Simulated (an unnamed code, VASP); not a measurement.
# Si168P (amorphous Si): VASP beside the unnamed code, part 2 of 2

Wanted: the spread between two codes on one cell, functional and k mesh. Of the first pair: The structure shown is the start of the unnamed-code relaxation below; VASP solves that cell, so the two are compared at the walk's first step.

VASP 6.6.1 and the unnamed code.

So far. Step 3 (VASP: single point, LDA, start cell, pair 1): The run ends at a pressure of -3.09 GPa, with forces up to 1.4 eV/Å.

### Step 4. Comparison

Known differences besides the potentials themselves: the two LDA forms differ slightly; the cutoff is 420 eV in the unnamed code and 400 eV in VASP (PREC = Accurate, projectors in real space); VASP's log shows a relativistic correction to its local exchange, the unnamed code's none. Total energies have different zeros and are not compared.

Forces on 7 of the 169 atoms, those with the largest forces and the largest differences (eV/Å; atoms numbered as in POSCAR):

```tsv
atom	unnamed code x, y, z	VASP x, y, z
Si38	0.471, -0.256, -0.126	0.479, -0.258, -0.122
Si42	0.046, 0.384, -0.028	0.046, 0.391, -0.031
Si52	-0.051, -0.099, -0.100	-0.052, -0.100, -0.098
Si86	-0.119, 0.370, -0.435	-0.122, 0.373, -0.437
Si135	0.082, -0.083, -0.096	0.083, -0.082, -0.099
Si144	-0.050, -0.063, -0.302	-0.053, -0.062, -0.311
P169	-0.492, -0.301, 1.227	-0.499, -0.307, 1.244
```

The forces differ by 2.0 meV/Å r.m.s., which is 2.5 % of the r.m.s. force of 0.079 eV/Å (both taken over all components).

### Step 5. The unnamed code: relaxation, LDA

This run makes the geometry at which the two programs are then compared.

The structure compared here is the end of the unnamed-code relaxation.

This is the run of step 2 again, met here at its other cell.

### Step 6. VASP: single point, LDA, relaxed atoms in a fixed cell, pair 2

The same cell, functional (in two slightly different forms), mesh and smearing now go to VASP, with its own data sets.

File INCAR:

```
SYSTEM = Si168P
PREC = Accurate
ENCUT = 400
EDIFF = 1E-06
NELM = 120
ISMEAR = -1
SIGMA = 0.025
LREAL = Auto
ALGO = Normal
GGA = PW92
NBANDS = 456
LORBIT = 11
LWAVE = .FALSE.
LCHARG = .FALSE.
ISIF = 2
LASPH = .TRUE.
GGA_COMPAT = .FALSE.
```

File POSCAR:

```
Si168P
1.0
   15.1647000000      0.0000000000      0.0000000000
    0.0000000000     15.1647000000      0.0000000000
    0.0000000000      0.0000000000     15.1647000000
Si P
168 1
Direct
    0.9493700000      0.8681400000      0.3377800000
    0.3177800000      0.9720600000      0.3022000000
[... 5 atom lines left out ...]
    0.5255700000      0.4572100000      0.3833000000
    0.2528400000      0.8729400000      0.6369400000
[... 8 atom lines left out ...]
    0.3484800000      0.0328200000      0.4414100000
[... 10 atom lines left out ...]
    0.1364200000      0.9056000000      0.4641100000
[... 2 atom lines left out ...]
    0.5940000000      0.7287300000      0.5395200000
[... 5 atom lines left out ...]
    0.1839600000      0.6989500000      0.3811900000
[... 3 atom lines left out ...]
    0.3140700000      0.5077600000      0.3788700000
    0.1361200000      0.3510200000      0.4681200000
[... 3 atom lines left out ...]
    0.1695000000      0.4526400000      0.3552600000
    0.1613200000      0.9695900000      0.3226800000
[... 3 atom lines left out ...]
    0.4252800000      0.6031300000      0.5701700000
[... 1 atom line left out ...]
    0.1626800000      0.5291800000      0.0958800000
    0.2350400000      0.9934900000      0.5398400000
    0.0667400000      0.8848500000      0.2357100000
    0.0738900000      0.7136900000      0.6205300000
[... 4 atom lines left out ...]
    0.4186800000      0.4769200000      0.2694400000
    0.4838900000      0.5994400000      0.2011900000
[... 12 atom lines left out ...]
    0.4676800000      0.9669200000      0.5164300000
    0.4662200000      0.8114200000      0.4987400000
    0.3624200000      0.4671800000      0.5241400000
[... 1 atom line left out ...]
    0.4093600000      0.8550200000      0.2572000000
[... 2 atom lines left out ...]
    0.0649400000      0.5657400000      0.5741300000
[... 2 atom lines left out ...]
    0.3045000000      0.7806700000      0.1703300000
[... 3 atom lines left out ...]
    0.1922000000      0.7697200000      0.5273600000
    0.3848800000      0.3668100000      0.1629200000
    0.5207500000      0.8076100000      0.3553600000
[... 1 atom line left out ...]
    0.4832600000      0.3469400000      0.4841700000
[... 1 atom line left out ...]
    0.2359400000      0.3921200000      0.5779300000
[... 6 atom lines left out ...]
    0.3977200000      0.6790100000      0.0932500000
[... 1 atom line left out ...]
    0.2800300000      0.8784100000      0.0503600000
[... 1 atom line left out ...]
    0.1006200000      0.5736900000      0.4210300000
[... 5 atom lines left out ...]
    0.5069200000      0.9197200000      0.1559900000
[... 1 atom line left out ...]
    0.1431700000      0.4137600000      0.2051500000
[... 5 atom lines left out ...]
    0.0751700000      0.6336900000      0.1808200000
[... 3 atom lines left out ...]
    0.5535200000      0.5933900000      0.4667900000
[... 9 atom lines left out ...]
    0.1573100000      0.7565200000      0.2350500000
[... 4 atom lines left out ...]
    0.5659300000      0.6645100000      0.3183900000
[... 3 atom lines left out ...]
    0.3430400000      0.7128600000      0.4980100000
[... 1 atom line left out ...]
    0.4622300000      0.6797900000      0.7057700000
    0.9946500000      0.5955800000      0.3130400000
    0.3085100000      0.5644100000      0.0385600000
[... 1 atom line left out ...]
    0.6130200000      0.5283400000      0.1462100000
[... 9 atom lines left out ...]
    0.3891100000      0.8240000000      0.6973300000
[... 8 atom lines left out ...]
    0.3255600000      0.6572300000      0.3597800000
```

File KPOINTS:

```
Automatic mesh
0
Gamma
1 1 1
0 0 0
```

PAW data sets: Si and P (LDA family, release 64).

Started as:

```
export OMP_NUM_THREADS=3
mpirun -np 1 vasp_gam
```

Numbers of over 12 decimals in the logs are rounded to 6 here.

The program printed:

```text
[banner, memory and clock lines left out]
running    1 mpi-ranks, on    1 nodes
[...]
Offloading initialized ...    1 GPUs detected
[...]
[... a notice as in an earlier step ...]

 LDA part: xc-table for (Slater(with rela. corr.)+PW92), standard interpolation
 POSCAR, INCAR and KPOINTS ok, starting setup
[...]
entering main loop
       N       E                     dE             d eps       ncg     rms          rms(c)
DAV:   1     0.284317588084E+04    0.28432E+04   -0.25064E+05   912   0.106E+03
DAV:   2    -0.611273839701E+03   -0.34544E+04   -0.32334E+04  1152   0.198E+02
DAV:   3    -0.977821570354E+03   -0.36655E+03   -0.35683E+03  1144   0.583E+01
DAV:   4    -0.989762526463E+03   -0.11941E+02   -0.11818E+02  1112   0.127E+01
[...]
DAV:  17    -0.966978544599E+03   -0.26335E-05   -0.22213E-05  1072   0.502E-03    0.190E-02
DAV:  18    -0.966978546432E+03   -0.18331E-05   -0.56011E-06   976   0.265E-03    0.651E-03
DAV:  19    -0.966978546376E+03    0.55437E-07   -0.12678E-06   600   0.154E-03
   1 F= -.96697855E+03 E0= -.96694754E+03  d E =-.620142E-01
```

Parts of OUTCAR (step 6):

```text
  FREE ENERGIE OF THE ION-ELECTRON SYSTEM (eV)
  ---------------------------------------------------
  free  energy   TOTEN  =      -966.9785463765 eV

  energy  without entropy=     -966.9165321736  energy(sigma->0) =     -966.94753928
```

The run ends at a pressure of -2.77 GPa, with forces up to 0.074 eV/Å.

### Step 7. Differences

The largest component of a force difference here is 14 meV/Å.

### Step 8. Outcome

```json
{"r.m.s. force difference (single point, LDA, start cell, pair 1)": "2.0 meV/Å", "r.m.s. force difference (single point, LDA, relaxed atoms in a fixed cell, pair 2)": "2.0 meV/Å"}
```

What this shows: The r.m.s. force difference is 2.0 meV/Å (single point, LDA, relaxed atoms in a fixed cell, pair 2), within the 12 meV/Å picked in this series as the mark of a large difference. Such differences can come from data sets, numerical settings and the points named under the comparisons, not from the functional's error against experiment.

[Lines on the potential files, build, host, timing and source positions are cut from VASP's logs without a mark.]

[Logs are printed without paths, hosts, clocks, repeated set-up lines and the standing remarks that a program may print on its own settings, such as how far it seeks lower states.]

[Hosts, paths, dates, database ids (printed as entryN), source tags and the programs' standing remarks are cut or masked in the printed files.]

[VASP runs that did not converge can be left out without a line of their own.]
